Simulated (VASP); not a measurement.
# CaPtCl4 (P6/mmm) in VASP: phonons with revPBE

Aim: the phonons of CaPtCl4 with revPBE.

All numbers are computed with VASP 6.6.1; they aren't measurements. Logs are shortened: lines on timing, memory, paths and dates and some standing lists are left out, and cuts for length are marked.

## Step 1: The crystal as given

It takes space group P6/mmm (No. 191, hexagonal). The conventional cell has a = 4.160 Å, b = 4.160 Å, c = 8.861 Å, α = 90.00°, β = 90.00°, γ = 120.00°. Ca (site symmetry 6/mmm) is surrounded by 12 Cl at 3.23 Å. Pt (site symmetry 6/mmm) is surrounded by 12 Cl at 3.31 Å. Cl (site symmetry 3m) has 3 Cl at 2.40 Å as nearest neighbours.

The cell was built by a generator and needn't be a form met in nature.

## Step 2: Phonons, revPBE

POSCAR reads:

```
CaPtCl4
1.0
    4.1596243300      0.0000000000      0.0000000000
   -2.0798121600      3.6023403400      0.0000000000
    0.0000000000      0.0000000000      8.8610453100
Ca Pt Cl
1 1 4
Cartesian
    0.0000000000      0.0000000000      4.4305226550
    0.0000000000      0.0000000000      0.0000000000
   -0.0000000175      2.4015602387      6.5849986294
   -0.0000000175      2.4015602387      2.2760466806
    2.0798121875      1.2007801013      6.5849986294
    2.0798121875      1.2007801013      2.2760466806
```

INCAR.step1 reads:

```
SYSTEM = CaPtCl4
ALGO = Normal ; EDIFF = 1E-8
EDIFFG = -0.002 ; ENCUT = 600
GGA = RE ; IBRION = 2
ISIF = 3 ; ISMEAR = -5
LASPH = .TRUE. ; LCHARG = .FALSE.
LREAL = .FALSE. ; LWAVE = .FALSE.
NELM = 80 ; NSW = 40
PREC = Accurate ; SIGMA = 0.05
```

INCAR.step2 reads:

```
SYSTEM = CaPtCl4
ALGO = Normal ; EDIFF = 1E-8
ENCUT = 600 ; GGA = RE
IBRION = 8 ; ISIF = 2
ISMEAR = -5 ; LASPH = .TRUE.
LCHARG = .FALSE. ; LREAL = .FALSE.
LWAVE = .FALSE. ; NELM = 80
NSW = 1 ; PREC = Accurate
SIGMA = 0.05
```

KPOINTS reads:

```
k-points
0
G
  5 5 3
  0 0 0
```

Potentials or basis: VASP PAW PBE potentials, release 64 (Ca_sv, Pt, Cl).

Started as:

```
$ cat potpaw_PBE.64/Ca_sv/POTCAR potpaw_PBE.64/Pt/POTCAR potpaw_PBE.64/Cl/POTCAR > POTCAR
$ cp INCAR.step1 INCAR
$ mpirun -np 1 vasp_std > vasp.out
$ cp CONTCAR POSCAR
$ cp INCAR.step2 INCAR
$ mpirun -np 1 vasp_std > vasp.out
```

OUTCAR:

```text
SYSTEM = CaPtCl4
   EDIFF = 1E-8
   ENCUT = 600
   GGA = RE
   IBRION = 8
   ISIF = 2
   ISMEAR = -5
   LASPH = .TRUE.
   LREAL = .FALSE.
   NELM = 80
   NSW = 1
   PREC = Accurate

 ion  position               nearest neighbor table
   1  0.000  0.000  0.500-   2 3.29   2 3.29
   2  0.000  0.000  0.000-   1 3.29   1 3.29
   3  0.333  0.667  0.754-
   4  0.333  0.667  0.246-
   5  0.667  0.333  0.754-
   6  0.667  0.333  0.246-

  LATTYP: Found a hexagonal cell.
 ALAT       =     4.9183928637
 C/A-ratio  =     1.3382591374

  Lattice vectors:

 A1 = (   4.9183928637,   0.0000000009,   0.0000000000)
 A2 = (  -2.4591964252,   4.2594531653,   0.0000000000)
 A3 = (   0.0000000000,   0.0000000000,   6.5820841912)

Analysis of symmetry for initial positions (statically):
=====================================================================
 Subroutine PRICEL returns:
 Original cell was already a primitive cell.

 Routine SETGRP: Setting up the symmetry group for a
 hexagonal supercell.

 Subroutine GETGRP returns: Found 24 space group operations
 (whereof 24 operations were pure point group operations)
 out of a pool of 24 trial point group operations.

The static configuration has the point symmetry D_6h.

Analysis of symmetry for dynamics (positions and initial velocities):
=====================================================================
 Subroutine PRICEL returns:
 Original cell was already a primitive cell.

 Routine SETGRP: Setting up the symmetry group for a
 hexagonal supercell.

 Subroutine GETGRP returns: Found 24 space group operations
 (whereof 24 operations were pure point group operations)
 out of a pool of 24 trial point group operations.

The dynamic configuration has the point symmetry D_6h.

 Subroutine INISYM returns: Found 24 space group operations
 (whereof 24 operations are pure point group operations),
 and found     1 'primitive' translations

[... 467 lines left out ...]

 VOLUME and BASIS-vectors are now :
 -----------------------------------------------------------------------------
  energy-cutoff  :      600.00
  volume of cell :      137.89
      direct lattice vectors                 reciprocal lattice vectors
     4.918392864  0.000000001  0.000000000     0.203318447  0.117385960  0.000000000
    -2.459196425  4.259453165  0.000000000    -0.000000000  0.234771920  0.000000000
     0.000000000  0.000000000  6.582084191     0.000000000  0.000000000  0.151927561

 POSITION                                       TOTAL-FORCE (eV/Angst)
 -----------------------------------------------------------------------------------
      0.00000      0.00000      3.29104        -0.000000      0.000000      0.000000
      0.00000      0.00000      0.00000        -0.000000      0.000000      0.000000
     -0.00000      2.83964      4.95964        -0.000000     -0.000000      0.001236
     -0.00000      2.83964      1.62244        -0.000000      0.000000     -0.001236
      2.45920      1.41982      4.95964         0.000000     -0.000000      0.001236
      2.45920      1.41982      1.62244         0.000000      0.000000     -0.001236
 -----------------------------------------------------------------------------------
    total drift:                               -0.000000      0.000000      0.000000

  FREE ENERGIE OF THE ION-ELECTRON SYSTEM (eV)
  ---------------------------------------------------
  free  energy   TOTEN  =       -14.7055311686 eV

  energy  without entropy=      -14.7055311686  energy(sigma->0) =      -14.70553117

[... ionic steps 2 to 9 ...]

--------------------------------------- Ionic step       10  -------------------------------------------

------------------------ aborting loop because EDIFF is reached ----------------------------------------

[... ionic steps 11 to 11 ...]

--------------------------------------- Ionic step       12  -------------------------------------------

 Free energy of the ion-electron system (eV)
  ---------------------------------------------------
  ---------------------------------------------------
  free energy    TOTEN  =        -0.20885848 eV

  energy without entropy =       -0.20885848

------------------------ aborting loop because EDIFF is reached ----------------------------------------

 INTERNAL STRAIN TENSOR  FOR ION    3  DIRECTION 3   (eV/Angst):
 -----------------------------------------------------------------------------
    -0.48330 -0.00000 -0.00000
    -0.00000 -0.48330  0.00000
     0.00000 -0.00000 -0.16579

 INTERNAL STRAIN TENSOR FOR ION    6 for displacements in x,y,z  (eV/Angst):
          X           Y           Z          XY          YZ          ZX
  --------------------------------------------------------------------------------
  x     0.00000    -0.00000     0.00000     7.40795     0.00000     2.22838
  y     7.40795    -7.40795     0.00000    -0.00000     2.49546     0.00000
  z     0.48330     0.48330     0.16579     0.00000     0.00000    -0.00000

 SECOND DERIVATIVES (NOT SYMMETRIZED)
 ------------------------------------
               1X          1Y          1Z          2X          2Y          2Z          3X          3Y          3Z          4X          4Y          4Z          5X          5Y          5Z          6X          6Y          6Z
  1X     1.026959    0.000000    0.000000   -0.094977   -0.000000    0.000000   -0.232995   -0.000000    0.000000   -0.232995   -0.000000    0.000000   -0.232995   -0.000000    0.000000   -0.232995   -0.000000    0.000000
  1Y     0.000000    1.026959    0.000000   -0.000000   -0.094977    0.000000   -0.000000   -0.232995    0.000000   -0.000000   -0.232995    0.000000   -0.000000   -0.232995    0.000000   -0.000000   -0.232995    0.000000
  1Z     0.000000   -0.000000    0.126658   -0.000000   -0.000000    0.807722    0.000000    0.000000   -0.233595   -0.000000   -0.000000   -0.233595   -0.000000   -0.000000   -0.233595    0.000000    0.000000   -0.233595
  2X    -0.075652   -0.000000    0.000000    2.085073    0.000000    0.000000   -0.502355   -0.000000    0.000000   -0.502355   -0.000000    0.000000   -0.502355   -0.000000    0.000000   -0.502355   -0.000000    0.000000
  2Y    -0.000000   -0.075652    0.000000    0.000000    2.085073    0.000000   -0.000000   -0.502355    0.000000   -0.000000   -0.502355    0.000000   -0.000000   -0.502355    0.000000   -0.000000   -0.502355    0.000000
  2Z     0.000000   -0.000000    0.807613    0.000000   -0.000000    2.442032    0.000000   -0.000000   -0.812411   -0.000000    0.000000   -0.812411   -0.000000    0.000000   -0.812411    0.000000   -0.000000   -0.812411
  3X    -0.236836   -0.000000    0.000000   -0.530628   -0.000000   -0.000000   -0.527146   -0.000000    0.000000   -1.694882   -0.000000    0.000000    2.200431    0.000000   -0.000000    0.789060    0.000000    0.000000
  3Y    -0.000000   -0.236836   -0.000000   -0.000000   -0.530628    0.000000   -0.000000   -0.527146   -0.000000   -0.000000   -1.694882   -0.000000    0.000000    2.200431    0.000000    0.000000    0.789060   -0.000000
  3Z     0.000000    0.000000   -0.250602    0.000000    0.000000   -0.840644    0.000000    0.000000   -0.471260    0.000000   -0.000000    3.092103    0.000000   -0.000000   -1.473199    0.000000   -0.000000   -0.056397
  4X    -0.236836   -0.000000   -0.000000   -0.530628   -0.000000    0.000000   -1.694882   -0.000000   -0.000000   -0.527146   -0.000000   -0.000000    0.789060    0.000000   -0.000000    2.200431    0.000000    0.000000
  4Y    -0.000000   -0.236836    0.000000   -0.000000   -0.530628   -0.000000   -0.000000   -1.694882    0.000000   -0.000000   -0.527146    0.000000    0.000000    0.789060    0.000000    0.000000    2.200431   -0.000000
  4Z     0.000000    0.000000   -0.250602   -0.000000    0.000000   -0.840644   -0.000000    0.000000    3.092103    0.000000   -0.000000   -0.471260   -0.000000   -0.000000   -0.056397    0.000000    0.000000   -1.473199
  5X    -0.236836   -0.000000   -0.000000   -0.530628   -0.000000    0.000000    2.200431    0.000000    0.000000    0.789060    0.000000   -0.000000   -0.527146   -0.000000   -0.000000   -1.694882   -0.000000   -0.000000
  5Y    -0.000000   -0.236836    0.000000   -0.000000   -0.530628   -0.000000    0.000000    2.200431   -0.000000    0.000000    0.789060    0.000000   -0.000000   -0.527146    0.000000   -0.000000   -1.694882    0.000000
  5Z     0.000000    0.000000   -0.250602   -0.000000    0.000000   -0.840644    0.000000    0.000000   -1.473199   -0.000000   -0.000000   -0.056397    0.000000   -0.000000   -0.471260   -0.000000    0.000000    3.092103
  6X    -0.236836   -0.000000    0.000000   -0.530628   -0.000000   -0.000000    0.789060    0.000000    0.000000    2.200431    0.000000   -0.000000   -1.694882   -0.000000    0.000000   -0.527146   -0.000000    0.000000
  6Y    -0.000000   -0.236836   -0.000000   -0.000000   -0.530628    0.000000    0.000000    0.789060   -0.000000    0.000000    2.200431    0.000000   -0.000000   -1.694882   -0.000000   -0.000000   -0.527146   -0.000000
  6Z     0.000000    0.000000   -0.250602    0.000000    0.000000   -0.840644    0.000000   -0.000000   -0.056397    0.000000   -0.000000   -1.473199    0.000000   -0.000000    3.092103    0.000000    0.000000   -0.471260

 Eigenvectors and eigenvalues of the dynamical matrix
 ----------------------------------------------------

   1 f  =    5.993857 THz    37.660516 2PiTHz  199.933560 cm-1    24.788591 meV
             X         Y         Z           dx          dy          dz
      0.000000  0.000000  3.291042     0.000000   -0.000000    0.000000
      0.000000  0.000000  0.000000    -0.000000    0.000000    0.000000
     -0.000000  2.839635  4.959643     0.352839    0.354266    0.000000
     -0.000000  2.839635  1.622441     0.352839    0.354266   -0.000000
      2.459196  1.419818  4.959643    -0.352839   -0.354266    0.000000
      2.459196  1.419818  1.622441    -0.352839   -0.354266    0.000000
[... 145 lines left out ...]
  18 f/i=    5.348983 THz    33.608654 2PiTHz  178.422882 cm-1    22.121608 meV
             X         Y         Z           dx          dy          dz
      0.000000  0.000000  3.291042     0.000000   -0.000000   -0.000000
      0.000000  0.000000  0.000000     0.000000    0.000000   -0.000000
     -0.000000  2.839635  4.959643     0.000000   -0.000000   -0.500000
     -0.000000  2.839635  1.622441    -0.000000    0.000000   -0.500000
      2.459196  1.419818  4.959643     0.000000   -0.000000    0.500000
      2.459196  1.419818  1.622441    -0.000000    0.000000    0.500000

--------------------------------------------------------------------------------------------------------

 ELASTIC MODULI CONTR FROM IONIC RELAXATION (kBar)
 Direction    XX          YY          ZZ          XY          YZ          ZX
 --------------------------------------------------------------------------------
 XX        -491.5780    487.2184     -0.7477     -0.0000     -0.0000     -0.0000
 YY         487.2184   -491.5780     -0.7477     -0.0000     -0.0000      0.0000
 ZZ          -0.7477     -0.7477     -0.2565     -0.0000      0.0000      0.0000
 XY          -0.0000     -0.0000     -0.0000   -489.3982      0.0000      0.0000
 YZ          -0.0000      0.0000      0.0000      0.0000      0.0000      0.0000
 ZX          -0.0000      0.0000      0.0000      0.0000     -0.0000     -0.0000
 --------------------------------------------------------------------------------
```

Wall time 40 min (1 thread of Intel Xeon 6975P-C (Granite Rapids), shared host); peak memory 0.72 GiB.

Results:

| Property | Result |
| --- | --- |
| Relaxed volume | 22.98 Å³/atom |
| Relaxed cell | a = 4.918 Å, b = 4.918 Å, c = 6.582 Å, α = 90.00°, β = 90.00°, γ = 120.00° |
| Space group after relaxing (to 0.05 Å) | P6/mmm (No. 191) |
| Highest phonon frequency at Γ, LO-TO splitting left out | 200 cm⁻¹ |
| Most unstable mode | 178i cm⁻¹ |

Step by step:
| step | energy change (eV) | largest force (eV/Å) | pressure (GPa) | volume (Å³) |
| --- | --- | --- | --- | --- |
| 1 | 0.0000 | 0.7371 | 12.01 | 132.78 |
| 2 | -3.5026 | 0.3107 | -0.80 | 165.05 |
| 3 | -3.7598 | 0.2088 | -2.56 | 174.70 |
| 4 | -3.7891 | 0.1773 | -3.03 | 178.08 |
| 5 | -4.2450 | 0.0497 | -2.79 | 165.61 |
| 6 | -4.5901 | 0.4147 | -1.76 | 150.42 |
| 7 | -4.6090 | 0.5548 | -1.00 | 144.89 |
| 8 | -4.6121 | 0.5230 | -1.46 | 146.78 |
| 9 | -4.7066 | 0.4625 | 0.21 | 138.85 |
| 10 | -4.7194 | 0.4131 | 1.30 | 134.49 |
| 11 | -4.7840 | 0.1407 | 0.81 | 135.21 |
| 12 | -4.7932 | 0.0383 | 0.57 | 135.68 |
| 13 | -4.7935 | 0.0137 | 0.59 | 135.61 |
| 14 | -4.7973 | 0.0143 | -0.15 | 138.42 |
| 15 | -4.7976 | 0.0082 | 0.02 | 137.77 |
| 16 | -4.7977 | 0.0049 | 0.01 | 137.84 |
| 17 | -4.7977 | 0.0048 | 0.01 | 137.84 |
| 18 | -4.7977 | 0.0024 | 0.00 | 137.87 |
| 19 | -4.7977 | 0.0009 | -0.01 | 137.89 |

Final structure:
```yaml
crystal:
  lattice:
    - [4.91839, 0.00000, 0.00000]
    - [-2.45920, 4.25945, 0.00000]
    - [0.00000, 0.00000, 6.58208]
  atoms:
    - { symbol: Ca, position: [0.00000, 0.00000, 0.50000] }
    - { symbol: Pt, position: [0.00000, 0.00000, 0.00000] }
    - { symbol: Cl, position: [0.33333, 0.66667, 0.75351] }
    - { symbol: Cl, position: [0.33333, 0.66667, 0.24649] }
    - { symbol: Cl, position: [0.66667, 0.33333, 0.75351] }
    - { symbol: Cl, position: [0.66667, 0.33333, 0.24649] }
```

Phonon frequencies in cm⁻¹ (negative: imaginary):
```csv
q point,frequencies
"(0.000, 0.000, 0.000)",-178 -141 -141 -115 -102 -102 -73 -73 -1 1 1 26 43 43 128 195 200 200
```

Caveat: some modes are imaginary; the PAW data sets were made with another functional, which shifts forces and pressure a little. The run has no spin-orbit coupling, so splittings on Pt are missing.
